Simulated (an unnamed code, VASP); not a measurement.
# Ta9Te7Se11 (TaSe1.2Te0.8, 1T polymorph) in two plane-wave programs, part 3 of 3

Aim: how closely do two programs agree when they are given the same cell, functional and k mesh? The cell is invented: As first built, before any earlier steps moved the atoms or strained the cell (in the runner's words): 3x3x1 conventional cells of the TaSe2 type (27 atoms: 11 Se, 7 Te, 9 Ta); Se/Te share their sites, the best of 600 random draws by like-pair counts in two shells; start lattice of TaSe2; atoms moved at random by 0.02 A. It may not be a known or stable phase. Of the first pair: The structure shown is the start of the unnamed-code relaxation below; VASP solves that cell, so the two are compared at the walk's first step.

VASP 6.6.1 and the unnamed code.

So far. Step 3 (VASP: single point, PBE with D3(BJ), start cell, pair 1): The run ends at a pressure of 8.13 GPa, with forces up to 4.9 eV/Å.

## 6. VASP: single point, PBE with D3(BJ), relaxed cell, pair 2

Level of this step: PBE with D3(BJ); plane waves and PAW (Se, Te, Ta_pv); invented cell (VASP).

The same cell, functional, mesh and smearing now go to VASP, with its own data sets.

File INCAR:

```
SYSTEM = Ta9Te7Se11
PREC = Accurate
ENCUT = 500
EDIFF = 1E-06
NELM = 120
ISMEAR = 1
SIGMA = 0.15
LREAL = .FALSE.
ALGO = Normal
GGA = PE
IVDW = 12
NBANDS = 124
LASPH = .TRUE.
LORBIT = 11
LWAVE = .FALSE.
LCHARG = .FALSE.
ISIF = 2
GGA_COMPAT = .FALSE.
KPAR = 4
```

File POSCAR:

```
Ta9Te7Se11
1.0
   10.4452690000     -0.0139770000      0.0096390000
   -5.2347390000      9.2880240000      0.0138800000
    0.0060410000      0.0135330000      6.4172660000
Se Te Ta
11 7 9
Direct
    0.1101000000      0.5530000000      0.2306200000
    0.2269700000      0.7851900000      0.7194400000
    0.1175000000      0.8913300000      0.2705200000
    0.5525700000      0.1088100000      0.7183400000
    0.4431100000      0.2114200000      0.2779900000
    0.5622700000      0.4509900000      0.7905500000
    0.4458500000      0.8968700000      0.2828000000
    0.8832100000      0.1015700000      0.7491600000
    0.7682400000      0.2153500000      0.2828300000
    0.8860000000      0.4472000000      0.7771700000
    0.7849500000      0.9054600000      0.2552200000
    0.2251900000      0.1043000000      0.6880000000
    0.1068100000      0.2198900000      0.2983000000
    0.2248600000      0.4486600000      0.7594800000
    0.4411800000      0.5511400000      0.2503700000
    0.5568200000      0.7854600000      0.6968200000
    0.7764400000      0.5508400000      0.2602600000
    0.8962800000      0.7804400000      0.6893400000
    0.0179400000      0.9977100000      0.0008300000
    0.9661000000      0.2990100000      0.0030300000
    0.0252300000      0.6987500000      0.9971100000
    0.3379900000      0.9988200000      0.0003100000
    0.3238000000      0.2912300000      0.0030500000
    0.3439300000      0.7094500000      0.0022900000
    0.6487200000      0.0064100000      0.0026800000
    0.6459000000      0.2930900000      0.0022500000
    0.6928500000      0.7094900000      0.9959400000
```

File KPOINTS:

```
Automatic mesh
0
Gamma
3 3 4
0 0 0
```

The projector-augmented-wave data sets are Se, Te and Ta_pv (PBE family, release 64).

Started as:

```console
$ mpirun -np 4 vasp_std
```

Log:

```text
[banner, memory and clock lines left out]
running    4 mpi-ranks, on    1 nodes
[...]
[... a notice as in an earlier step ...]

 LDA part: xc-table for (Slater+PW92), standard interpolation
 POSCAR, INCAR and KPOINTS ok, starting setup
[...]
entering main loop
       N       E                     dE             d eps       ncg     rms          rms(c)
DAV:   1     0.168633352424E+04    0.16863E+04   -0.96181E+04  5312   0.147E+03
DAV:   2    -0.450580886556E+02   -0.17314E+04   -0.16832E+04  5596   0.347E+02
DAV:   3    -0.185206458379E+03   -0.14015E+03   -0.13570E+03  5768   0.859E+01
DAV:   4    -0.190513297891E+03   -0.53068E+01   -0.52324E+01  5520   0.162E+01
[...]
DAV:  16    -0.182979958394E+03   -0.41902E-05   -0.17287E-05  5616   0.181E-02    0.149E-02
DAV:  17    -0.182979959656E+03   -0.12616E-05   -0.40688E-06  4664   0.726E-03    0.874E-03
DAV:  18    -0.182979959779E+03   -0.12288E-06   -0.69588E-07  3040   0.331E-03
   1 F= -.19612041E+03 E0= -.19612404E+03  d E =0.108956E-01
```

From OUTCAR (step 6):

```text
 Edisp (eV)  -13.14045

  Total       0.39255     0.47435     0.61805     0.00841    -0.02311     0.01915
  in kB       1.01099     1.22166     1.59172     0.02165    -0.05952     0.04932
  external pressure =        1.27 kB  Pullay stress =        0.00 kB

 POSITION                                       TOTAL-FORCE (eV/Angst)
 -----------------------------------------------------------------------------------
     -1.74339      5.13786      1.48869         0.004337     -0.008368      0.019835
     -1.73516      7.29943      4.62992        -0.001083      0.002363     -0.033558
     -3.43693      8.28071      1.74950         0.000111      0.001528      0.040566
      5.20649      1.01263      4.61662        -0.005253      0.000164     -0.034219
      3.52335      1.96124      1.79114         0.001630     -0.003562      0.034262
      3.51702      4.19165      5.08485         0.001582      0.013250     -0.014692
     -0.03615      8.32775      1.83155        -0.000627      0.001808      0.037370
      8.69820      0.94118      4.81748         0.001884     -0.005689     -0.031665
      6.89888      1.99327      1.82539        -0.003392     -0.000220      0.034698
      6.91823      4.15174      5.00205        -0.001314      0.006008     -0.018951
      3.46071      8.40242      1.65795        -0.004641      0.005664      0.030184
      1.81034      0.97490      4.41870        -0.000323      0.001226     -0.017402
     -0.03361      2.04489      1.91835         0.002480     -0.000247      0.020176
      0.00469      4.17430      4.88218         0.001735      0.002652     -0.012310
[...]
-----------------------------------------------------------------------------------
    total drift:                               -0.000128      0.000128      0.000339

  FREE ENERGIE OF THE ION-ELECTRON SYSTEM (eV)
  ---------------------------------------------------
  free  energy   TOTEN  =      -196.1204113868 eV

  energy  without entropy=     -196.1313069786  energy(sigma->0) =     -196.12404325

[... 1 part as in an earlier step ...]

[... 2 further parts left out ...]
[key lines of the parts left out:]
E-fermi :   5.7599
```

The run ends at a pressure of 0.13 GPa, with forces up to 0.041 eV/Å.

## 7. Differences

What differs besides the data sets and the points named for the pairs above, as far as they apply: the data sets hold 405 valence electrons in the unnamed code (on its default PAW (the set named soft_2) files) and 207 in VASP; the cutoff is 420 eV in the unnamed code and 500 eV in VASP; the unnamed code's pressure holds a Pulay correction, VASP's none. Total energies have different zeros and are not compared.

Both answers:

```tsv
quantity	unnamed code	VASP	difference
pressure (GPa)	0.01	0.13	-0.12
```

The largest component of a force difference here is 38 meV/Å.

## 8. Outcome

| Property | Result |
| --- | --- |
| r.m.s. force difference (single point, PBE with D3(BJ), start cell, pair 1) | 1.1 % of the r.m.s. force |
| r.m.s. force difference (single point, PBE with D3(BJ), relaxed cell, pair 2) | 14 meV/Å |

**Reading.** The r.m.s. force difference is 14 meV/Å (single point, PBE with D3(BJ), relaxed cell, pair 2), beyond the 12 meV/Å picked in this series as the mark of a large difference. The data sets hold unlike numbers of valence electrons (405 in the unnamed code and 207 in VASP), so part of the differences may come from the potentials. What causes the difference of the single point, PBE with D3(BJ), relaxed cell, pair 2 pair stays open here. Such differences can come from data sets, numerical settings and the points named under the comparisons, not from the functional's error against experiment.

[Lines on the potential files, build, host, timing and source positions are cut from VASP's logs without a mark.]

[Logs are printed without paths, hosts, clocks, repeated set-up lines and the standing remarks that a program may print on its own settings, such as how far it seeks lower states.]

[Hosts, paths, dates, database ids (printed as entryN), source tags and the programs' standing remarks are cut or masked in the printed files.]

[VASP runs that did not converge can be left out without a line of their own.]
